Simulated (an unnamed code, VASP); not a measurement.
# AgW (Ag-W-W-Ag stack, (111) layers): VASP beside the unnamed code

Wanted: the spread between two codes on one cell, functional and k mesh. The cell is taken from a series of runs on this material, whose earlier steps may have relaxed, scaled, displaced or heated it; both programs get it as it stands.

Main program and level: unnamed code; plane waves, with VASP 6.6.1 beside it; PBEsol.

### 1. The structure

The cell holds 4 atoms: 2 Ag and 2 W. Cell: a = 2.759 Å, b = 2.759 Å, c = 37.592 Å, α = 90.0°, β = 90.0°, γ = 120.0°. It derives from AgW. Vacuum lies along c.

### 2. VASP: zone-centre phonons, PBEsol

Second derivatives magnify differences that forces hide, and they need a tight electronic threshold.

Lines of VASP's logs that name or quote its potential files are left out.

The input, INCAR:

```
SYSTEM = AgW
PREC = Accurate
ENCUT = 600
EDIFF = 1E-08
NELM = 120
ISMEAR = 1
SIGMA = 0.2
LREAL = .FALSE.
ALGO = Normal
GGA = PS
NBANDS = 23
LASPH = .TRUE.
LORBIT = 11
LWAVE = .FALSE.
LCHARG = .FALSE.
ISIF = 2
IBRION = 8
GGA_COMPAT = .FALSE.
NELMDL = -8
KPAR = 2
```

The input, POSCAR:

```
AgW
1.0
    2.7590009983      0.0000000000      0.0000000000
   -1.3795004991      2.3893649536      0.0000000000
    0.0000000000      0.0000000000     37.5918017562
Ag W
2 2
Direct
    0.0000000000      0.0000000000      0.1411481536
    0.0000000000      0.0000000000      0.3349104327
    0.3333333333      0.6666666667      0.2062205441
    0.6666666667      0.3333333333      0.2698380422
```

The input, KPOINTS:

```
Automatic mesh
0
Gamma
6 6 1
0 0 0
```

Potentials, in the order of the species: Ag and W (PBE family, release 64).

Launch:

```bash
mpirun -np 2 vasp_std
```

Numbers of over 12 decimals in the logs are rounded to 6 here.

Output:

```text
[banner, memory and clock lines left out]
running    2 mpi-ranks, on    1 nodes
 distrk:  each k-point on    1 cores,    2 groups
 distr:  one band on    1 cores,    1 groups

 POSCAR found type information on POSCAR AgW
 POSCAR found :  2 types and       4 ions
|                                                                             |
|               ----> ADVICE to this user running VASP <----                  |
|                                                                             |
|     You enforced a specific xc type in the INCAR file but a different       |
|     [... a line on the potential file left out ...]
|     I HOPE YOU KNOW WHAT YOU ARE DOING!                                     |
|                                                                             |

 LDA part: xc-table for (Slater+PW92), standard interpolation
 POSCAR, INCAR and KPOINTS ok, starting setup
 FFT: planning ... GRIDC
 FFT: planning ... GRID_SOFT
 FFT: planning ... GRID
 WAVECAR not read
 entering main loop
       N       E                     dE             d eps       ncg     rms          rms(c)
DAV:   1     0.211575557744E+03    0.21158E+03   -0.14136E+04   322   0.129E+03
DAV:   2    -0.208319998047E+02   -0.23241E+03   -0.21940E+03   468   0.259E+02
DAV:   3    -0.344887865175E+02   -0.13657E+02   -0.13241E+02   406   0.643E+01
DAV:   4    -0.348144499485E+02   -0.32566E+00   -0.31927E+00   453   0.104E+01
DAV:   5    -0.348241484669E+02   -0.96985E-02   -0.96893E-02   433   0.156E+00
DAV:   6    -0.348243852475E+02   -0.23678E-03   -0.23656E-03   478   0.199E-01
DAV:   7    -0.348243891279E+02   -0.38804E-05   -0.38803E-05   404   0.262E-02
DAV:   8    -0.348243892835E+02   -0.15559E-06   -0.15541E-06   471   0.416E-03    0.287E+01
DAV:   9    -0.336711696461E+02    0.11532E+01   -0.29171E+01   423   0.512E+01    0.193E+01
DAV:  10    -0.362766198595E+02   -0.26055E+01   -0.29121E+01   418   0.430E+01    0.961E+00
DAV:  11    -0.317597530661E+02    0.45169E+01   -0.32202E+01   425   0.521E+01    0.437E+00
DAV:  12    -0.318015291275E+02   -0.41776E-01   -0.27816E+00   365   0.112E+01    0.240E+00
DAV:  13    -0.316100368892E+02    0.19149E+00   -0.50291E-01   371   0.535E+00    0.988E-01
DAV:  14    -0.315897445808E+02    0.20292E-01   -0.10944E-01   357   0.210E+00    0.514E-01
[...]
DAV:  26    -0.315837309041E+02   -0.49889E-05   -0.19170E-07   364   0.241E-03    0.944E-04
DAV:  27    -0.315837325908E+02   -0.16867E-05   -0.63844E-08   332   0.158E-03    0.829E-04
DAV:  28    -0.315837332992E+02   -0.70840E-06   -0.57179E-08   384   0.170E-03    0.356E-04
DAV:  29    -0.315837338038E+02   -0.50455E-06   -0.16818E-08   246   0.956E-04    0.150E-04
DAV:  30    -0.315837339753E+02   -0.17157E-06   -0.38729E-09   274   0.354E-04    0.139E-04
DAV:  31    -0.315837340083E+02   -0.32958E-07   -0.26769E-10   203   0.141E-04    0.551E-05
DAV:  32    -0.315837340533E+02   -0.45042E-07   -0.25503E-10   238   0.657E-05    0.537E-05
DAV:  33    -0.315837340595E+02   -0.61436E-08    0.68533E-11   182   0.408E-05
   1 F= -.31583734E+02 E0= -.31576883E+02  d E =-.205523E-01
 Linear response reoptimize wavefunctions to high precision
DAV:   1    -0.315837340665E+02   -0.70595E-08    0.96846E-11   224   0.192E-05
DAV:   2    -0.315837340665E+02    0.25466E-10    0.12883E-10   182   0.982E-06
 Linear response DOF=           4
 Linear response progress:
  Degree of freedom:   1/  4
       N       E                     dE             d eps       ncg     rms          rms(c)
RMM:   1    -0.282393162778E+00   -0.28239E+00   -0.19553E-01  1545   0.326E+00
RMM:   2    -0.281938677834E+00    0.45448E-03   -0.18631E-03  1382   0.317E-01    0.857E-02
RMM:   3    -0.281310894138E+00    0.62778E-03   -0.23124E-04  1420   0.872E-02    0.448E-02
RMM:   4    -0.280826314882E+00    0.48458E-03   -0.33043E-04  1409   0.984E-02    0.804E-03
RMM:   5    -0.280754806772E+00    0.71508E-04   -0.73351E-06  1540   0.170E-02    0.503E-03
RMM:   6    -0.280731900654E+00    0.22906E-04   -0.15362E-06  1545   0.495E-03    0.680E-03
RMM:   7    -0.280690926851E+00    0.40974E-04   -0.14172E-06  1523   0.599E-03    0.510E-04
RMM:   8    -0.280688657958E+00    0.22689E-05   -0.34543E-08  1572   0.983E-04    0.336E-04
RMM:   9    -0.280685672719E+00    0.29852E-05   -0.85992E-09  1599   0.458E-04    0.763E-05
RMM:  10    -0.280684843836E+00    0.82888E-06    0.76784E-08  1643   0.111E-04    0.413E-05
RMM:  11    -0.280684624804E+00    0.21903E-06    0.35151E-09  1593   0.457E-05    0.203E-05
RMM:  12    -0.280684448731E+00    0.17607E-06    0.60095E-09  1589   0.280E-05    0.490E-06
RMM:  13    -0.280684450951E+00   -0.22199E-08   -0.10909E-09  1659   0.949E-06    0.279E-06
 first order change of Fermi-energy   0.65661E-04
 force on displaced ion       1 direction 1 :  -0.723   0.000   0.000
 Linear response progress:
  Degree of freedom:   2/  4
       N       E                     dE             d eps       ncg     rms          rms(c)
RMM:   1    -0.350069978820E+00   -0.35007E+00   -0.20859E-01   563   0.338E+00
RMM:   2    -0.349082178422E+00    0.98780E-03   -0.26524E-03   493   0.367E-01    0.143E-01
RMM:   3    -0.349112275730E+00   -0.30097E-04   -0.58707E-04   502   0.135E-01    0.123E-01
RMM:   4    -0.349068532248E+00    0.43743E-04   -0.26116E-04   513   0.820E-02    0.705E-02
RMM:   5    -0.350540670048E+00   -0.14721E-02   -0.60140E-04   604   0.865E-02    0.172E-01
RMM:   6    -0.349186762160E+00    0.13539E-02   -0.45730E-04   607   0.735E-02    0.157E-02
RMM:   7    -0.349110944776E+00    0.75817E-04   -0.14920E-05   536   0.179E-02    0.556E-03
RMM:   8    -0.349091071643E+00    0.19873E-04   -0.24147E-06   545   0.744E-03    0.341E-03
RMM:   9    -0.349068278760E+00    0.22793E-04   -0.74527E-07   546   0.368E-03    0.906E-04
RMM:  10    -0.349055467749E+00    0.12811E-04    0.62723E-08   564   0.891E-04    0.349E-04
RMM:  11    -0.349053464137E+00    0.20036E-05    0.51880E-08   564   0.271E-04    0.776E-05
RMM:  12    -0.349053429626E+00    0.34511E-07   -0.80757E-09   549   0.113E-04    0.556E-05
RMM:  13    -0.349053406334E+00    0.23292E-07   -0.71035E-08   563   0.112E-04    0.281E-05
RMM:  14    -0.349053513037E+00   -0.10670E-06   -0.18240E-07   566   0.758E-05    0.207E-05
RMM:  15    -0.349053847010E+00   -0.33397E-06   -0.70614E-08   572   0.695E-05    0.867E-06
RMM:  16    -0.349053881279E+00   -0.34268E-07   -0.11785E-07   578   0.212E-05    0.533E-06
RMM:  17    -0.349053916166E+00   -0.34887E-07   -0.36790E-08   567   0.191E-05    0.342E-06
RMM:  18    -0.349053924680E+00   -0.85136E-08   -0.22998E-08   522   0.104E-05    0.176E-06
 first order change of Fermi-energy   0.36047E+00
 force on displaced ion       1 direction 3 :   0.000   0.000  -3.933
 Linear response progress:
  Degree of freedom:   3/  4
       N       E                     dE             d eps       ncg     rms          rms(c)
RMM:   1    -0.107433530838E+00   -0.10743E+00   -0.81034E-02  1468   0.142E+00
RMM:   2    -0.106910042715E+00    0.52349E-03   -0.11477E-03  1386   0.181E-01    0.139E-01
RMM:   3    -0.105885882924E+00    0.10242E-02   -0.38874E-04  1412   0.869E-02    0.784E-02
RMM:   4    -0.105289353837E+00    0.59653E-03   -0.51392E-04  1437   0.103E-01    0.151E-02
RMM:   5    -0.105307880749E+00   -0.18527E-04   -0.10248E-05  1583   0.144E-02    0.218E-02
RMM:   6    -0.105282727767E+00    0.25153E-04   -0.78861E-06  1566   0.927E-03    0.151E-03
RMM:   7    -0.105281122830E+00    0.16049E-05   -0.53732E-07  1597   0.209E-03    0.742E-04
RMM:   8    -0.105280541484E+00    0.58135E-06   -0.26071E-07  1608   0.812E-04    0.474E-04
RMM:   9    -0.105278939748E+00    0.16017E-05    0.11630E-07  1613   0.339E-04    0.151E-04
RMM:  10    -0.105278314809E+00    0.62494E-06    0.74292E-08  1641   0.135E-04    0.659E-05
RMM:  11    -0.105278237287E+00    0.77522E-07    0.48670E-09  1605   0.778E-05    0.453E-05
RMM:  12    -0.105278138056E+00    0.99231E-07    0.12973E-08  1643   0.304E-05    0.134E-05
RMM:  13    -0.105278121779E+00    0.16277E-07   -0.39860E-08  1662   0.136E-05    0.263E-06
RMM:  14    -0.105278121250E+00    0.52896E-09    0.32739E-09  1512   0.423E-06    0.945E-07
 first order change of Fermi-energy   0.14456E-03
 force on displaced ion       3 direction 1 :   0.243   0.000   0.000
 Linear response progress:
  Degree of freedom:   4/  4
       N       E                     dE             d eps       ncg     rms          rms(c)
RMM:   1    -0.171568120460E+00   -0.17157E+00   -0.10062E-01   633   0.149E+00
RMM:   2    -0.165457678655E+00    0.61104E-02   -0.20425E-03   489   0.288E-01    0.218E-01
RMM:   3    -0.166514758422E+00   -0.10571E-02   -0.16000E-03   540   0.159E-01    0.213E-01
RMM:   4    -0.166634822993E+00   -0.12006E-03   -0.97557E-04   573   0.137E-01    0.220E-01
RMM:   5    -0.165313960682E+00    0.13209E-02   -0.83185E-04   556   0.118E-01    0.844E-02
RMM:   6    -0.165164663848E+00    0.14930E-03   -0.26167E-04   537   0.846E-02    0.177E-02
RMM:   7    -0.165141102819E+00    0.23561E-04    0.10484E-06   547   0.144E-02    0.864E-03
RMM:   8    -0.165154413899E+00   -0.13311E-04   -0.12539E-05   543   0.110E-02    0.538E-03
RMM:   9    -0.165143810433E+00    0.10603E-04    0.91861E-07   539   0.509E-03    0.159E-03
RMM:  10    -0.165143569856E+00    0.24058E-06    0.13127E-06   553   0.101E-03    0.841E-04
RMM:  11    -0.165144271455E+00   -0.70160E-06    0.14621E-07   553   0.615E-04    0.219E-04
RMM:  12    -0.165144518490E+00   -0.24703E-06    0.16981E-07   559   0.245E-04    0.142E-04
RMM:  13    -0.165145080420E+00   -0.56193E-06   -0.42201E-07   571   0.389E-04    0.691E-05
RMM:  14    -0.165145288288E+00   -0.20787E-06   -0.44277E-07   563   0.140E-04    0.387E-05
RMM:  15    -0.165145299508E+00   -0.11220E-07   -0.33136E-07   569   0.798E-05    0.228E-05
RMM:  16    -0.165145302690E+00   -0.31814E-08   -0.37255E-07   577   0.863E-05    0.110E-05
RMM:  17    -0.165145316759E+00   -0.14070E-07   -0.27654E-07   579   0.374E-05    0.763E-06
RMM:  18    -0.165145333879E+00   -0.17120E-07   -0.40489E-08   559   0.245E-05    0.440E-06
RMM:  19    -0.165145338134E+00   -0.42544E-08   -0.58042E-08   538   0.141E-05    0.192E-06
 first order change of Fermi-energy   0.10663E+00
 force on displaced ion       3 direction 3 :  -0.000   0.000 -13.251
 Linear response finished
```

Parts of OUTCAR (step 2):

```text
ion  position               nearest neighbor table
   1  0.000  0.000  0.141-   3 2.92   3 2.92   3 2.92
   2  0.000  0.000  0.335-   4 2.92   4 2.92   4 2.92
   3  0.333  0.667  0.206-   4 2.87   4 2.87   4 2.87   1 2.92   1 2.92   1 2.92
   4  0.667  0.333  0.270-   3 2.87   3 2.87   3 2.87   2 2.92   2 2.92   2 2.92

  LATTYP: Found a hexagonal cell.
 ALAT       =     2.7590009983
 C/A-ratio  =    13.6251497478

 Subroutine GETGRP returns: Found 12 space group operations
 (whereof  6 operations were pure point group operations)

The static configuration has the point symmetry C_3v.
 The point group associated with its full space group is D_3d.

 Found      7 irreducible k-points:

   k-points           NKPTS =      7   k-points in BZ     NKDIM =      7   number of bands    NBANDS=     23

   dimension x,y,z NGX =    24 NGY =   24 NGZ =  300
   dimension x,y,z NGXF=    48 NGYF=   48 NGZF=  600

   ENCUT  =  600.0 eV  44.10 Ry    6.64 a.u.   5.51  5.51 75.08*2*pi/ulx,y,z

   NELECT =      34.0000    total number of electrons

 k-points in reciprocal lattice and weights: Automatic mesh
   0.00000000  0.00000000  0.00000000       0.028
   0.16666667  0.00000000  0.00000000       0.167
   0.33333333  0.00000000  0.00000000       0.167
   0.50000000  0.00000000  0.00000000       0.083
   0.16666667  0.16666667  0.00000000       0.167
   0.33333333  0.16666667  0.00000000       0.333
   0.33333333  0.33333333  0.00000000       0.056

 average (electrostatic) potential at core
       1 -80.4189       2 -80.4189       3 -46.2436       4 -46.2436

  Total       -0.1257911     -0.1257911     -1.1907881     -0.0000000      0.0000000     -0.0000000
  in kB       -0.8132666     -0.8132666     -7.6987031     -0.0000000      0.0000000     -0.0000000
  external PRESSURE =      -3.1084121 kB  Pullay stress =       0.0000000 kB

  energy-cutoff  :      600.00
  volume of cell :      247.81
      direct lattice vectors                 reciprocal lattice vectors
     2.759000998  0.000000000  0.000000000     0.362450032  0.209260624  0.000000000
    -1.379500499  2.389364954  0.000000000     0.000000000  0.418521247  0.000000000
     0.000000000  0.000000000 37.591801756     0.000000000  0.000000000  0.026601545

 POSITION                                       TOTAL-FORCE (eV/Angst)
 -----------------------------------------------------------------------------------
      0.00000      0.00000      5.30601        -0.000000     -0.000000      0.026743
      0.00000      0.00000     12.58989         0.000000      0.000000     -0.026743
     -0.00000      1.59291      7.75220        -0.000000     -0.000000      0.404704
      1.37950      0.79645     10.14370        -0.000000     -0.000000     -0.404704
 -----------------------------------------------------------------------------------
    total drift:                               -0.000000     -0.000000     -0.000115

 Eigenvectors and eigenvalues of the dynamical matrix
 ----------------------------------------------------

   1 f  =    5.633262 THz    35.394828 2PiTHz  187.905390 cm-1    23.297289 meV
             X         Y         Z           dx          dy          dz
      0.000000  0.000000  5.306013    -0.000000   -0.000000    0.181242
      0.000000  0.000000 12.589887     0.000000    0.000000   -0.181242
     -0.000000  1.592910  7.752202    -0.000000   -0.000000   -0.683485
      1.379500  0.796455 10.143698    -0.000000   -0.000000    0.683485

   2 f  =    3.708492 THz    23.301143 2PiTHz  123.701980 cm-1    15.337084 meV
             X         Y         Z           dx          dy          dz
      0.000000  0.000000  5.306013     0.000000   -0.000000    0.561395
      0.000000  0.000000 12.589887     0.000000    0.000000    0.561395
     -0.000000  1.592910  7.752202    -0.000000    0.000000   -0.429925
      1.379500  0.796455 10.143698    -0.000000   -0.000000   -0.429925

   3 f  =    2.750789 THz    17.283717 2PiTHz   91.756442 cm-1    11.376344 meV
             X         Y         Z           dx          dy          dz
      0.000000  0.000000  5.306013    -0.000000    0.000000   -0.683485
      0.000000  0.000000 12.589887     0.000000   -0.000000    0.683485
     -0.000000  1.592910  7.752202    -0.000000    0.000000   -0.181242
      1.379500  0.796455 10.143698    -0.000000    0.000000    0.181242

   4 f  =    1.595987 THz    10.027879 2PiTHz   53.236379 cm-1     6.600467 meV
             X         Y         Z           dx          dy          dz
      0.000000  0.000000  5.306013     0.374102    0.418120   -0.000000
      0.000000  0.000000 12.589887     0.374102    0.418120   -0.000000
     -0.000000  1.592910  7.752202    -0.286970   -0.320736   -0.000000
      1.379500  0.796455 10.143698    -0.286970   -0.320736   -0.000000

   5 f  =    1.595987 THz    10.027879 2PiTHz   53.236379 cm-1     6.600467 meV
             X         Y         Z           dx          dy          dz
      0.000000  0.000000  5.306013    -0.418120    0.374102   -0.000000
      0.000000  0.000000 12.589887    -0.418120    0.374102   -0.000000
     -0.000000  1.592910  7.752202     0.320736   -0.286970   -0.000000
      1.379500  0.796455 10.143698     0.320736   -0.286970   -0.000000

   6 f  =    1.474406 THz     9.263965 2PiTHz   49.180885 cm-1     6.097650 meV
             X         Y         Z           dx          dy          dz
      0.000000  0.000000  5.306013     0.442822    0.494919   -0.000000
      0.000000  0.000000 12.589887    -0.442822   -0.494919    0.000000
     -0.000000  1.592910  7.752202    -0.161913   -0.180962    0.000000
      1.379500  0.796455 10.143698     0.161913    0.180962    0.000000

   7 f  =    1.474406 THz     9.263965 2PiTHz   49.180885 cm-1     6.097650 meV
             X         Y         Z           dx          dy          dz
      0.000000  0.000000  5.306013     0.494919   -0.442822   -0.000000
      0.000000  0.000000 12.589887    -0.494919    0.442822   -0.000000
     -0.000000  1.592910  7.752202    -0.180962    0.161913   -0.000000
      1.379500  0.796455 10.143698     0.180962   -0.161913   -0.000000

   8 f/i=    0.000371 THz     0.002334 2PiTHz    0.012389 cm-1     0.001536 meV
             X         Y         Z           dx          dy          dz
      0.000000  0.000000  5.306013     0.000000   -0.000000   -0.429925
      0.000000  0.000000 12.589887     0.000000   -0.000000   -0.429925
     -0.000000  1.592910  7.752202     0.000000   -0.000000   -0.561395
      1.379500  0.796455 10.143698     0.000000   -0.000000   -0.561395

   9 f/i=    0.001122 THz     0.007052 2PiTHz    0.037440 cm-1     0.004642 meV
             X         Y         Z           dx          dy          dz
      0.000000  0.000000  5.306013    -0.426558   -0.057200   -0.000000
      0.000000  0.000000 12.589887    -0.426558   -0.057200   -0.000000
     -0.000000  1.592910  7.752202    -0.556072   -0.074568   -0.000000
      1.379500  0.796455 10.143698    -0.556072   -0.074568   -0.000000

  10 f/i=    0.001122 THz     0.007052 2PiTHz    0.037440 cm-1     0.004642 meV
             X         Y         Z           dx          dy          dz
      0.000000  0.000000  5.306013     0.057200   -0.426558    0.000000
      0.000000  0.000000 12.589887     0.057200   -0.426558    0.000000
     -0.000000  1.592910  7.752202     0.074568   -0.556072    0.000000
      1.379500  0.796455 10.143698     0.074568   -0.556072    0.000000

  11 f/i=    1.446139 THz     9.086359 2PiTHz   48.238000 cm-1     5.980747 meV
             X         Y         Z           dx          dy          dz
      0.000000  0.000000  5.306013    -0.180962    0.161913    0.000000
      0.000000  0.000000 12.589887     0.180962   -0.161913    0.000000
     -0.000000  1.592910  7.752202    -0.494919    0.442822    0.000000
      1.379500  0.796455 10.143698     0.494919   -0.442822    0.000000

  12 f/i=    1.446139 THz     9.086359 2PiTHz   48.238000 cm-1     5.980747 meV
             X         Y         Z           dx          dy          dz
      0.000000  0.000000  5.306013    -0.161913   -0.180962   -0.000000
      0.000000  0.000000 12.589887     0.161913    0.180962   -0.000000
     -0.000000  1.592910  7.752202    -0.442822   -0.494919   -0.000000
      1.379500  0.796455 10.143698     0.442822    0.494919   -0.000000

 ELASTIC MODULI CONTR FROM IONIC RELAXATION (kBar)
 Direction    XX          YY          ZZ          XY          YZ          ZX
 --------------------------------------------------------------------------------
 XX        -193.3586    -22.3690   -268.0014     -0.0000     84.2469      0.0000
 YY         -22.3690   -193.3586   -268.0014     -0.0000    -84.2469     -0.0000
 ZZ        -268.0014   -268.0014   -729.9430     -0.0000     -0.0000     -0.0000
 XY          -0.0000     -0.0000     -0.0000    -85.4948     -0.0000     88.5848
 YZ          84.2469    -84.2469     -0.0000     -0.0000    -83.0173     -0.0000
 ZX           0.0000     -0.0000     -0.0000     88.5848     -0.0000    -91.7864
 --------------------------------------------------------------------------------
```

(Part 1 of 2 ends here.)

[Lines on the potential files, build, host, timing and source positions are cut from VASP's logs without a mark.]

[Logs are printed without paths, hosts, clocks, repeated set-up lines and the standing remarks that a program may print on its own settings, such as how far it seeks lower states.]

[Hosts, paths, dates, database ids (printed as entryN), source tags and the programs' standing remarks are cut or masked in the printed files.]

[VASP runs that did not converge can be left out without a line of their own.]
